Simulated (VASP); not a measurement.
All values below come from PBE GGA, VASP's PBE PAW potentials (set 64) (plane waves; VASP).

VASP ran on this input.

File POSCAR:
```
NiAl
1
    2.8900000000     0.0000000000     0.0000000000
    0.0000000000     2.8900000000     0.0000000000
    0.0000000000     0.0000000000     2.8900000000
Al Ni
1 1
Direct
  0.5000000000   0.5000000000   0.5000000000
  0.0000000000   0.0000000000   0.0000000000
```

### INCAR
```
LASPH = .True.
LMAXMIX = 4   # l cut-off of mixed one-centre charges
ISIF = 3   # ions, shape and volume
EDIFF = 1E-6   # SCF stop (eV)
LREAL = .False.   # projection in real space or not
ISMEAR = 1   # Methfessel-Paxton
NELM = 100   # most electronic steps
SYSTEM = NiAl
LWAVE = .False.
PREC = Accurate
EDIFFG = -0.01
LCHARG = .False.
SIGMA = 0.1
ENCUT = 400
ALGO = Normal   # blocked Davidson
NSW = 40   # most ionic steps
IBRION = 2   # conjugate gradients
GGA = PE   # PBE
```

KPOINTS:
```
Automatic mesh
0
G
 10 10 10
```

POTCAR, in this order: Al Ni (PBE.64 set). Program: vasp_std.

**Question.** What will the output report for the number of irreducible k-points (NKPTS), number of bands (NBANDS), largest plane-wave count, number of space-group operations, FFT grid (NGX, NGY, NGZ)?

**Answer.** 
The number of irreducible k-points (NKPTS) comes out as 56 and the number of bands (NBANDS) is 10. The largest plane-wave count comes out as 461, the number of space-group operations comes out as 48 and the FFT grid (NGX, NGY, NGZ) is 20 × 20 × 20.

The compound is NiAl in the CsCl type structure. The run is a cell relaxation that meets its stopping criterion at the first ionic step, so the lattice constant stays at 2.89 Å. The run is not spin-polarised, so no magnetic state was tried. The electron count is odd and the run is not spin-polarised, which forces a metal.
